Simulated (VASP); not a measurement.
# Band edges against the vacuum: GaSb(110), part 2 of 3

Where do the bulk band edges lie against the vacuum outside GaSb(110)?

VASP 6.6.1; PBE; plane waves and PAW (Ga, Sb).

So far. Step 3 (Relax the host again, on a new basis): The start already met the threshold, so nothing moved. Step 4 (Band edges of the bulk): The run ends at a pressure of -0.15 GPa.

## 5. Relaxing the slab

System of this step: GaSb(110). The cell holds 18 atoms: 9 Ga and 9 Sb. Cell: a = 4.406 Å, b = 6.230 Å, c = 33.623 Å, α = 90.0°, β = 90.0°, γ = 90.0°. It derives from GaSb. 9 layers, cut at this functional's lattice. Vacuum lies along c.

All atoms relax at the fixed cell.

INCAR reads:

```
SYSTEM = GaSb
PREC = Normal
ENCUT = 320
EDIFF = 1E-05
NELM = 120
ISMEAR = 0
SIGMA = 0.03
LREAL = Auto
ALGO = Fast
GGA = PE
NBANDS = 54
LORBIT = 11
LWAVE = .FALSE.
LCHARG = .FALSE.
KPAR = 2
NCORE = 2
IBRION = 2
NSW = 60
ISIF = 2
EDIFFG = -0.03
POTIM = 0.4
MAXMIX = 40
IDIPOL = 3
LDIPOL = .TRUE.
DIPOL = 0.5 0.5 0.5
```

POSCAR reads:

```
GaSb
1.0
    4.4056278575      0.0000000000      0.0000000000
    0.0000000000      6.2304986668      0.0000000000
    0.0000000000      0.0000000000     33.6225114299
Ga Sb
9 9
Direct
    0.0000000000      0.0000000000      0.2379358300
    0.5000000000      0.5000000000      0.3034518700
    0.0000000000      0.0000000000      0.3689679100
    0.5000000000      0.5000000000      0.4344839600
    0.0000000000      0.0000000000      0.5000000000
    0.5000000000      0.5000000000      0.5655160400
    0.0000000000      0.0000000000      0.6310320900
    0.5000000000      0.5000000000      0.6965481300
    0.0000000000      0.0000000000      0.7620641700
    0.0000000000      0.7500000000      0.3034518700
    0.5000000000      0.2500000000      0.2379358300
    0.0000000000      0.7500000000      0.4344839600
    0.5000000000      0.2500000000      0.3689679100
    0.0000000000      0.7500000000      0.5655160400
    0.5000000000      0.2500000000      0.5000000000
    0.0000000000      0.7500000000      0.6965481300
    0.5000000000      0.2500000000      0.6310320900
    0.5000000000      0.2500000000      0.7620641700
```

KPOINTS reads:

```
Automatic mesh
0
Gamma
6 4 1
0 0 0
```

PAW data sets: Ga and Sb (PBE family, release 64).

The run is started by

```sh
$ mpirun -np 4 vasp_std
```

The program printed:

```text
[banner, memory and clock lines left out]
running    4 mpi-ranks, on    1 nodes
 distrk:  each k-point on    2 cores,    2 groups
 distr:  one band on    2 cores,    1 groups

 POSCAR found type information on POSCAR GaSb
 POSCAR found :  2 types and      18 ions
 LDA part: xc-table for (Slater+PW92), standard interpolation
 POSCAR, INCAR and KPOINTS ok, starting setup
 FFT: planning ... GRIDC
 FFT: planning ... GRID_SOFT
 FFT: planning ... GRID
 WAVECAR not read
 entering main loop
       N       E                     dE             d eps       ncg     rms          rms(c)
DAV:   1     0.287772650560E+03    0.28777E+03   -0.17013E+04  1304   0.663E+02
DAV:   2    -0.332402465123E+02   -0.32101E+03   -0.30877E+03  1654   0.140E+02
DAV:   3    -0.634003335877E+02   -0.30160E+02   -0.29646E+02  1576   0.448E+01
DAV:   4    -0.644557877269E+02   -0.10555E+01   -0.10503E+01  1736   0.968E+00
DAV:   5    -0.644915979541E+02   -0.35810E-01   -0.35794E-01  1834   0.199E+00    0.103E+01
RMM:   6    -0.637682413291E+02    0.72336E+00   -0.60595E-01  1296   0.179E+00    0.600E+00
RMM:   7    -0.635894899197E+02    0.17875E+00   -0.91653E-01  1301   0.234E+00    0.886E-01
RMM:   8    -0.635739353701E+02    0.15555E-01   -0.95551E-02  1338   0.936E-01    0.562E-01
RMM:   9    -0.635686025898E+02    0.53328E-02   -0.33636E-02  1368   0.516E-01    0.228E-01
RMM:  10    -0.635696582048E+02   -0.10556E-02   -0.57250E-03  1371   0.231E-01    0.124E-01
RMM:  11    -0.635703440479E+02   -0.68584E-03   -0.24245E-03  1345   0.148E-01    0.370E-02
RMM:  12    -0.635706716597E+02   -0.32761E-03   -0.74614E-04  1376   0.734E-02    0.242E-02
RMM:  13    -0.635708321355E+02   -0.16048E-03   -0.27874E-04  1297   0.429E-02    0.107E-02
RMM:  14    -0.635709846075E+02   -0.15247E-03   -0.10185E-04  1179   0.251E-02    0.676E-03
RMM:  15    -0.635710747635E+02   -0.90156E-04   -0.34057E-05   946   0.150E-02    0.429E-03
RMM:  16    -0.635711189544E+02   -0.44191E-04   -0.19135E-05   912   0.101E-02    0.197E-03
RMM:  17    -0.635711427908E+02   -0.23836E-04   -0.83248E-06   881   0.656E-03    0.136E-03
RMM:  18    -0.635711657394E+02   -0.22949E-04   -0.22226E-06   713   0.397E-03    0.764E-04
RMM:  19    -0.635711871239E+02   -0.21385E-04   -0.11471E-06   611   0.305E-03    0.561E-04
RMM:  20    -0.635712029096E+02   -0.15786E-04   -0.80214E-07   503   0.268E-03    0.329E-04
RMM:  21    -0.635712063778E+02   -0.34682E-05   -0.14193E-07   434   0.232E-03
   1 F= -.63571206E+02 E0= -.63570525E+02  d E =-.635712E+02
 curvature:   0.00 expect dE= 0.000E+00 dE for cont linesearch  0.000E+00
 trial: gam= 0.00000 g(F)=  0.237E+00 g(S)=  0.000E+00 ort = 0.000E+00 (trialstep = 0.100E+01)
 search vector abs. value=  0.237E+00
 bond charge predicted
       N       E                     dE             d eps       ncg     rms          rms(c)
DAV:   1    -0.637811814362E+02   -0.20998E+00   -0.16167E+00  1430   0.354E+00    0.362E-01
RMM:   2    -0.637876348063E+02   -0.64534E-02   -0.77707E-02  1297   0.744E-01    0.146E-01
RMM:   3    -0.637890322291E+02   -0.13974E-02   -0.10871E-02  1319   0.312E-01    0.601E-02
RMM:   4    -0.637893478840E+02   -0.31565E-03   -0.29459E-03  1443   0.152E-01    0.461E-02
RMM:   5    -0.637893733440E+02   -0.25460E-04   -0.31691E-04  1429   0.610E-02    0.319E-02
RMM:   6    -0.637893942327E+02   -0.20889E-04   -0.63972E-05  1160   0.272E-02    0.117E-02
RMM:   7    -0.637893920274E+02    0.22053E-05   -0.20733E-05   923   0.158E-02
   2 F= -.63789392E+02 E0= -.63788688E+02  d E =-.218186E+00
[... from here on, the cycles between the ionic steps are left out ...]
   3 F= -.64172760E+02 E0= -.64172760E+02  d E =-.601554E+00
   4 F= -.63989953E+02 E0= -.63989953E+02  d E =-.418747E+00
   5 F= -.64249554E+02 E0= -.64249554E+02  d E =-.678348E+00
   6 F= -.64477116E+02 E0= -.64477116E+02  d E =-.227562E+00
   7 F= -.64659452E+02 E0= -.64659452E+02  d E =-.409897E+00
   8 F= -.64667648E+02 E0= -.64667648E+02  d E =-.418093E+00
   9 F= -.64766126E+02 E0= -.64766126E+02  d E =-.984778E-01
  10 F= -.64768162E+02 E0= -.64768162E+02  d E =-.100514E+00
  11 F= -.64784750E+02 E0= -.64784750E+02  d E =-.165881E-01
  12 F= -.64791628E+02 E0= -.64791628E+02  d E =-.234662E-01
  13 F= -.64792100E+02 E0= -.64792100E+02  d E =-.239374E-01
  14 F= -.64802428E+02 E0= -.64802428E+02  d E =-.103285E-01
  15 F= -.64803552E+02 E0= -.64803552E+02  d E =-.114528E-01
  16 F= -.64803638E+02 E0= -.64803638E+02  d E =-.115385E-01
  17 F= -.64808097E+02 E0= -.64808097E+02  d E =-.445887E-02
  18 F= -.64808149E+02 E0= -.64808149E+02  d E =-.451071E-02
  19 F= -.64809844E+02 E0= -.64809844E+02  d E =-.169521E-02
  20 F= -.64809901E+02 E0= -.64809901E+02  d E =-.175260E-02
 curvature:  -2.81 expect dE=-0.132E-02 dE for cont linesearch -0.145E-06
 trial: gam= 0.58106 g(F)=  0.468E-03 g(S)=  0.000E+00 ort =-0.779E-05 (trialstep = 0.344E+01)
 search vector abs. value=  0.856E-03
 bond charge predicted
       N       E                     dE             d eps       ncg     rms          rms(c)
DAV:   1    -0.648108871681E+02   -0.98974E-03   -0.63676E-02  1296   0.756E-01    0.688E-02
RMM:   2    -0.648111987921E+02   -0.31162E-03   -0.35700E-03  1296   0.165E-01    0.410E-02
RMM:   3    -0.648112558752E+02   -0.57083E-04   -0.48716E-04  1300   0.685E-02    0.350E-02
RMM:   4    -0.648112919501E+02   -0.36075E-04   -0.12408E-04  1347   0.324E-02    0.263E-02
RMM:   5    -0.648112822342E+02    0.97159E-05   -0.24561E-05   947   0.159E-02
  21 F= -.64811282E+02 E0= -.64811282E+02  d E =-.138083E-02
 trial-energy change:   -0.001381  1 .order   -0.001315   -0.001594   -0.001035
 step:   6.2240(harm=  9.8087)  dis= 0.01240  next Energy=   -64.811736 (dE=-0.183E-02)
 reached required accuracy - stopping structural energy minimisation
```

The job ended after 9.5 min (4 MPI ranks of Intel Xeon Platinum 8375C at 2.90GHz (Ice Lake), shared host; peak memory 1 GiB).

From OUTCAR (step 5):

```text
   k-points           NKPTS =     12   k-points in BZ     NKDIM =     12   number of bands    NBANDS=     54

   ENCUT  =  320.0 eV  23.52 Ry    4.85 a.u.   6.43  9.09 49.04*2*pi/ulx,y,z

   NELECT =      72.0000    total number of electrons

 dipolmoment           0.000000      0.000000     -0.000000 electrons x Angstroem

 E-fermi :   0.3253

 k-point     1 :       0.0000    0.0000    0.0000
  band No.  band energies     occupation
    ...
     32      -0.1480      2.00000
     33      -0.1433      2.00000
     34      -0.0962      2.00000
     35       0.0755      2.00000
     36       0.1847      2.00000
     37       0.4980      0.00000
     38       1.2089      0.00000
     39       1.2887      0.00000
     40       1.3117      0.00000
     41       1.5520      0.00000
    ...

  Total       -2.1368249     -1.4522423     -0.9840640      0.0000000      0.0000000      0.0000000
  in kB       -3.7095288     -2.5210932     -1.7083355      0.0000000      0.0000000      0.0000000
  external PRESSURE =      -2.6463192 kB  Pullay stress =       0.0000000 kB

 POSITION                                       TOTAL-FORCE (eV/Angst)
 -----------------------------------------------------------------------------------
      0.00000      0.36361      8.50462        -0.000000      0.002763      0.010761
      2.20281      2.98915     10.08564        -0.000000      0.003379      0.016965
      0.00000      6.17378     12.40911         0.000000     -0.000573      0.001880
      2.20281      3.07118     14.57945        -0.000000     -0.013221      0.016084
      4.40563      6.20168     16.81126        -0.000000     -0.002943     -0.000000
      2.20281      3.07118     19.04306        -0.000000     -0.013221     -0.016084
      0.00000      6.17378     21.21340         0.000000     -0.000573     -0.001880
      2.20281      2.98915     23.53687        -0.000000      0.003379     -0.016965
      0.00000      0.36361     25.11790        -0.000000      0.002763     -0.010761
      4.40563      4.55938     10.22425        -0.000000      0.002209      0.015579
      2.20281      1.65946      7.71480        -0.000000      0.013308      0.001649
      0.00000      4.63033     14.61149         0.000000     -0.022199      0.019213
      2.20281      1.50410     12.36373        -0.000000      0.026728      0.010490
      0.00000      4.63033     19.01102        -0.000000     -0.022199     -0.019213
      2.20281      1.52848     16.81126        -0.000000     -0.021845     -0.000000
      4.40563      4.55938     23.39826        -0.000000      0.002209     -0.015579
      2.20281      1.50410     21.25878         0.000000      0.026728     -0.010490
      2.20281      1.65946     25.90772        -0.000000      0.013308     -0.001649
 -----------------------------------------------------------------------------------
    total drift:                                0.000000     -0.034851      0.000005

  FREE ENERGIE OF THE ION-ELECTRON SYSTEM (eV)
  ---------------------------------------------------
  free  energy   TOTEN  =       -64.8112822342 eV

  energy  without entropy=      -64.8112822342  energy(sigma->0) =      -64.81128223

 vacuum level on the upper side and lower side of the slab         4.646         4.646

[... 1 part as in an earlier step ...]

[... 15 further parts left out ...]
```

The gap is read on the k-mesh alone, so it is an upper bound where the band edges lie off the mesh. The run keeps the 4 symmetry operations of its start, so it cannot find a distortion of lower symmetry.

Step by step:

| step | energy less that of the first step (eV) | largest force (eV/Å) |
| --- | --- | --- |
| 1 | 0.0000 | 1.1990 |
| 2 | -0.2182 | 1.0893 |
| 3 | -0.6016 | 0.7632 |
| 4 | -0.4187 | 1.4770 |
| 5 | -0.6783 | 0.9036 |
| 6 | -0.9059 | 0.7173 |
| 7 | -1.0882 | 0.4515 |
| 8 | -1.0964 | 0.5523 |
| 9 | -1.1949 | 0.2407 |
| 10 | -1.1970 | 0.1852 |
| 11 | -1.2135 | 0.1391 |
| 12 | -1.2204 | 0.1283 |
| 13 | -1.2209 | 0.1378 |
| 14 | -1.2312 | 0.0725 |
| 15 | -1.2323 | 0.0990 |
| 16 | -1.2324 | 0.1173 |
| 17 | -1.2369 | 0.0467 |
| 18 | -1.2369 | 0.0509 |
| 19 | -1.2386 | 0.0362 |
| 20 | -1.2387 | 0.0391 |
| 21 | -1.2401 | 0.0294 |

The atoms that moved most (Å):

| atom | dx | dy | dz | length |
| --- | --- | --- | --- | --- |
| Ga1 | 0.000 | 0.364 | 0.505 | 0.622 |
| Ga9 | 0.000 | 0.364 | -0.505 | 0.622 |
| Sb11 | 0.000 | 0.102 | -0.285 | 0.303 |
| Sb18 | 0.000 | 0.102 | 0.285 | 0.303 |
| Ga2 | 0.000 | -0.126 | -0.117 | 0.172 |
| Ga8 | 0.000 | -0.126 | 0.117 | 0.172 |
| Sb16 | 0.000 | -0.113 | -0.021 | 0.116 |
| Sb10 | 0.000 | -0.113 | 0.021 | 0.116 |

Final coordinates:

```cif
data_structure
_symmetry_space_group_name_H-M 'P 1'
_symmetry_Int_Tables_number 1
_cell_length_a 4.4056
_cell_length_b 6.2305
_cell_length_c 33.6225
_cell_angle_alpha 90.000
_cell_angle_beta 90.000
_cell_angle_gamma 90.000
_cell_volume 922.91
loop_
_atom_site_label
_atom_site_type_symbol
_atom_site_fract_x
_atom_site_fract_y
_atom_site_fract_z
_atom_site_occupancy
Ga1 Ga 0.00000 0.05836 0.25294 1
Ga2 Ga 0.50000 0.47976 0.29997 1
Ga3 Ga 0.00000 0.99090 0.36907 1
Ga4 Ga 0.50000 0.49293 0.43362 1
Ga5 Ga 0.00000 0.99537 0.50000 1
Ga6 Ga 0.50000 0.49293 0.56638 1
Ga7 Ga 0.00000 0.99090 0.63093 1
Ga8 Ga 0.50000 0.47976 0.70003 1
Ga9 Ga 0.00000 0.05836 0.74706 1
Sb10 Sb 0.00000 0.73178 0.30409 1
Sb11 Sb 0.50000 0.26635 0.22945 1
Sb12 Sb 0.00000 0.74317 0.43457 1
Sb13 Sb 0.50000 0.24141 0.36772 1
Sb14 Sb 0.00000 0.74317 0.56543 1
Sb15 Sb 0.50000 0.24532 0.50000 1
Sb16 Sb 0.00000 0.73178 0.69591 1
Sb17 Sb 0.50000 0.24141 0.63228 1
Sb18 Sb 0.50000 0.26635 0.77055 1
```

This step gave:

```
electronic cycles              : 157
electrons                      : 72
free energy (TOTEN)            : -64.8113 eV
Fermi energy                   : 0.3253 eV
metallic                       : no
dipole moment                  : 0, 0, 0 e·Å
gap on the k-mesh              : 0.3133 eV
least direct gap on the k-mesh : 0.3133 eV
```

The run ended after 21 ionic steps, 1.240 eV below its first step, once the forces on the free atoms met EDIFFG = -0.03.

(Part 2 of 3 ends here.)

[Lines on the potential files, build, host, timing and source positions are cut from VASP's logs without a mark.]

[Logs are printed without paths, hosts, clocks, repeated set-up lines and the standing remarks that a program may print on its own settings, such as how far it seeks lower states.]

[Hosts, paths, dates, database ids (printed as entryN), source tags and the programs' standing remarks are cut or masked in the printed files.]

[Runs that stopped without an error message from VASP are left out.]

[In band tables of VASP the shares of atoms and orbitals are scaled to a sum of 1 inside the atoms' spheres.]
